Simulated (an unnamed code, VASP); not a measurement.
Two plane-wave programs on ReC3

```
CELL_PARAMETERS angstrom
0.00000 2.58879 2.58879
2.58879 0.00000 2.58879
2.58879 2.58879 0.00000
ATOMIC_POSITIONS crystal
Re 0.00000 0.00000 0.00000
C 0.25000 0.25000 0.25000
C 0.75000 0.75000 0.75000
C 0.50000 0.50000 0.50000
```

Change from the starting cell: species swapped into the GaPd3 type (Fm-3m, No. 225).

Alike in both runs: functional PBE; k mesh 16 × 16 × 16; occupations gaussian, width 0.1 eV; no spin polarisation.

The unnamed code relaxed the structure, and its values are those at the end. VASP's run is a single point on that final structure, the one shown.

```csv
,VASP,unnamed code
version,VASP 6.6.1,unnamed code
potentials or method,"VASP PAW PBE potentials, release 64 (Re, C)","scalar-relativistic, plane waves, PAW"
plane-wave cutoff (eV),520,420
valence electrons in the cell,19,27
```

VASP gave:

- gap on the k mesh at the Fermi level (eV): none
- pressure (GPa): 1.6

**Question.** Estimate the unnamed code's values.

**Answer.** gap on the k mesh at the Fermi level (eV): none; pressure (GPa): 0.0.

A gap of «none» marks a metal or a gap that the smearing closes. With one functional, cell and mesh, what is left measures potentials, basis and numerics. The two sets of potentials don't hold the same shells in valence.

The runs have no spin-orbit coupling, so splittings on Re are missing.

Cost of the runs:

|  | unnamed code | VASP |
| --- | --- | --- |
| wall time | 24 s | not given |
| run on | 1 thread | 1 core |
| processor | Intel Xeon Platinum 8375C (Ice Lake) | Intel Xeon Platinum 8488C (Sapphire Rapids) |
| launch command | `dft run input.yaml --threads 1 --pin off --max-ram 2048MiB --backend cpu --events-out ev --progress --plain --runs-dir out` | `mpirun -np 1 vasp_std > vasp.out` |

Each run was timed once on a host shared with other jobs, which can slow it. The unnamed code's time covers its whole relaxation, of 4 steps. The unnamed code was a development build.
